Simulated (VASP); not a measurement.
Method: PBE GGA, VASP's PBE PAW potentials (set 64) (plane waves; VASP).

VASP ran on this input.

File KPOINTS:
```
Automatic mesh
0
Gamma
 8 8 8
0 0 0
```

INCAR:
```
SYSTEM=ZnSe
ISIF=2   # forces and stress, cell fixed
PREC=Accurate
ENCUT=480   # plane-wave cut-off (eV)
NELM=100   # most electronic steps
IBRION=2   # conjugate gradients
LWAVE=F
NSW=30
LREAL=F   # projection in real space or not
ALGO=Normal   # blocked Davidson
ISMEAR=0   # Gaussian
SIGMA=0.05   # width (eV)
EDIFF=1E-7
LCHARG=F
GGA=PE
EDIFFG=-0.01
LASPH=T
LMAXMIX=4   # l cut-off of mixed one-centre charges
```

### POSCAR
```
ZnSe
1.0
 -0.0215036010   2.8671467973   2.8671467973
  2.8671467973  -0.0215036010   2.8671467973
  2.8456431963   2.8456431963   0.0000000000
Zn Se
1 1
Cartesian
  0.0000000000   0.0000000000   0.0000000000
  1.4228215982   1.4228215982   1.4335733987
```

POTCAR, in this order: Zn Se (PBE.64 set). Program: vasp_std.

The resulting files:

OUTCAR:
```
 ion  position               nearest neighbor table
   1  0.000  0.000  0.000-   2 2.47   2 2.47   2 2.50   2 2.50
   2  0.250  0.250  0.250-   1 2.47   1 2.47   1 2.50   1 2.50
  LATTYP: Found a body centered orthorhombic cell.
 ALAT       =     4.0243472019
 B/A-ratio  =     1.0151133501
 C/A-ratio  =     1.4249003147
 Subroutine PRICEL returns:
 Original cell was already a primitive cell.
 Subroutine GETGRP returns: Found  4 space group operations
The static configuration has the point symmetry C_2v.
The dynamic configuration has the point symmetry C_2v.
 Subroutine INISYM returns: Found  4 space group operations
 Subroutine IBZKPT returns following result:
 Found     95 irreducible k-points:

 Following reciprocal coordinates:
            Coordinates               Weight
  0.000000  0.000000  0.000000      1.000000
  0.125000  0.000000  0.000000      4.000000
  0.250000  0.000000  0.000000      4.000000
  0.375000  0.000000  0.000000      4.000000
  0.500000  0.000000  0.000000      2.000000
  0.125000  0.125000  0.000000      2.000000
  0.250000  0.125000  0.000000      4.000000
...
```

### OSZICAR
```
       N       E                     dE             d eps       ncg     rms          rms(c)
DAV:   1     0.843991344709E+02    0.84399E+02   -0.86118E+03  2470   0.148E+03
DAV:   2    -0.801245969922E+00   -0.85200E+02   -0.81466E+02  2668   0.266E+02
DAV:   3    -0.626685661667E+01   -0.54656E+01   -0.54394E+01  3055   0.676E+01
DAV:   4    -0.632039268991E+01   -0.53536E-01   -0.53522E-01  2665   0.728E+00
DAV:   5    -0.632069565050E+01   -0.30296E-03   -0.30296E-03  3040   0.517E-01    0.465E+00
DAV:   6    -0.604659526301E+01    0.27410E+00   -0.69411E-01  3575   0.285E+01    0.353E+00
DAV:   7    -0.603001714337E+01    0.16578E-01   -0.18811E-01  2690   0.435E+00    0.149E+00
DAV:   8    -0.603021037734E+01   -0.19323E-03   -0.42281E-03  2958   0.644E-01    0.456E-01
DAV:   9    -0.603048518185E+01   -0.27480E-03   -0.10686E-03  2735   0.290E-01    0.692E-02
DAV:  10    -0.603057064741E+01   -0.85466E-04   -0.12675E-04  2818   0.115E-01    0.166E-02
DAV:  11    -0.603058753389E+01   -0.16886E-04   -0.29873E-05  2708   0.593E-02    0.557E-03
DAV:  12    -0.603058888188E+01   -0.13480E-05   -0.35976E-06  2965   0.214E-02    0.405E-03
DAV:  13    -0.603058893646E+01   -0.54581E-07   -0.70874E-07  2655   0.947E-03
   1 F= -.60305889E+01 E0= -.60305889E+01  d E =-.603059E+01
       N       E                     dE             d eps       ncg     rms          rms(c)
DAV:   1    -0.603088198707E+01   -0.29311E-03   -0.67810E-02  2590   0.217E+00    0.426E-02
DAV:   2    -0.603094944028E+01   -0.67453E-04   -0.70883E-04  2835   0.233E-01    0.165E-02
DAV:   3    -0.603094853011E+01    0.91017E-06   -0.38903E-06  2770   0.213E-02    0.985E-03
DAV:   4    -0.603094827012E+01    0.25999E-06   -0.17119E-06  2760   0.137E-02    0.147E-03
DAV:   5    -0.603094829821E+01   -0.28093E-07   -0.33033E-07  2530   0.527E-03
   2 F= -.60309483E+01 E0= -.60309483E+01  d E =-.359362E-03
       N       E                     dE             d eps       ncg     rms          rms(c)
DAV:   1    -0.603100241880E+01   -0.54149E-04   -0.72987E-02  2575   0.226E+00    0.445E-02
DAV:   2    -0.603107527232E+01   -0.72854E-04   -0.76550E-04  2870   0.242E-01    0.170E-02
DAV:   3    -0.603107433519E+01    0.93713E-06   -0.41862E-06  2760   0.220E-02    0.101E-02
DAV:   4    -0.603107408619E+01    0.24900E-06   -0.18250E-06  2755   0.142E-02    0.151E-03
DAV:   5    -0.603107411950E+01   -0.33304E-07   -0.35635E-07  2530   0.550E-03
   3 F= -.60310741E+01 E0= -.60310741E+01  d E =-.485183E-03
```

**OUTCAR**
```
------------------------ aborting loop because EDIFF is reached ----------------------------------------
  FORCE on cell =-STRESS in cart. coord.  units (eV):
  Direction    XX          YY          ZZ          XY          YZ          ZX
  --------------------------------------------------------------------------------------
  Total        0.0413567      0.0413567      0.0399034      0.1644948      0.0000000      0.0000000
  in kB        1.4057280      1.4057280      1.3563279      5.5912291      0.0000000      0.0000000
  external PRESSURE =       1.3892613 kB  Pullay stress =       0.0000000 kB
  volume of cell :       47.14
      direct lattice vectors                 reciprocal lattice vectors
    -0.021503601  2.867146797  2.867146797    -0.173091213  0.173091213  0.174389397
     2.867146797 -0.021503601  2.867146797     0.173091213 -0.173091213  0.174389397
     2.845643196  2.845643196  0.000000000     0.175707201  0.175707201 -0.174389397
  FREE ENERGIE OF THE ION-ELECTRON SYSTEM (eV)
  ---------------------------------------------------
  free  energy   TOTEN  =        -6.0310741195 eV

  energy  without entropy=       -6.0310741195  energy(sigma->0) =       -6.03107412

 reached required accuracy - stopping structural energy minimisation
```
(Selected blocks of OUTCAR.)

CONTCAR:
```
ZnSe
   1.00000000000000
    -0.0215036010000000    2.8671467973000002    2.8671467973000002
     2.8671467973000002   -0.0215036010000000    2.8671467973000002
     2.8456431963000002    2.8456431963000002    0.0000000000000000
  Zn              Se
     1     1
Direct
     0.9987955247537115    0.9987955247537115    0.0012044752462886
     0.2512044752462886    0.2512044752462886    0.2487955247537114
```

OUTCAR:
```
 val. band max:        1.3601586686   @ k =   0.0000   0.0000   0.0000

 cond. band min:       2.4678343928   @ k =   0.0000   0.0000   0.0000


 Fermi energy:         1.6339326886

 k-point     1 :       0.0000    0.0000    0.0000
  band No.  band energies     occupation
      1     -11.7213      2.00000
      2      -5.1080      2.00000
      3      -5.1057      2.00000
      4      -5.1031      2.00000
      5      -4.7672      2.00000
      6      -4.7670      2.00000
      7       1.2792      2.00000
      8       1.3170      2.00000
      9       1.3602      2.00000
     10       2.4678      0.00000
     11       7.0440      0.00000
     12       7.1321      0.00000
     13       7.2162      0.00000

 k-point     2 :       0.1250    0.0000    0.0000
  band No.  band energies     occupation
      1     -11.6287      2.00000
      2      -5.0985      2.00000
      3      -5.0914      2.00000
      4      -5.0890      2.00000
      5      -4.7685      2.00000
      6      -4.7680      2.00000
      7      -0.0056      2.00000
      8       1.1662      2.00000
      9       1.2198      2.00000
     10       3.4733      0.00000
     11       7.0109      0.00000
     12       7.3470      0.00000
     13       7.4498      0.00000

 k-point     3 :       0.2500    0.0000    0.0000
  band No.  band energies     occupation
      1     -11.3894      2.00000
      2      -5.0598      2.00000
      3      -5.0578      2.00000
      4      -5.0391      2.00000
      5      -4.7676      2.00000
      6      -4.7660      2.00000
      7      -1.6663      2.00000
      8       0.8674      2.00000
      9       0.9173      2.00000
     10       4.0068      0.00000
     11       7.6975      0.00000
     12       7.7909      0.00000
     13       7.7997      0.00000

 k-point     4 :       0.3750    0.0000    0.0000
  band No.  band energies     occupation
      1     -11.1226      2.00000
      2      -5.0330      2.00000
      3      -5.0327      2.00000
...
```

The compound is ZnSe in the zinc blende structure. This cell was strained or had an atom moved on purpose. Symmetry was kept, so distortions that lower it aren't found.
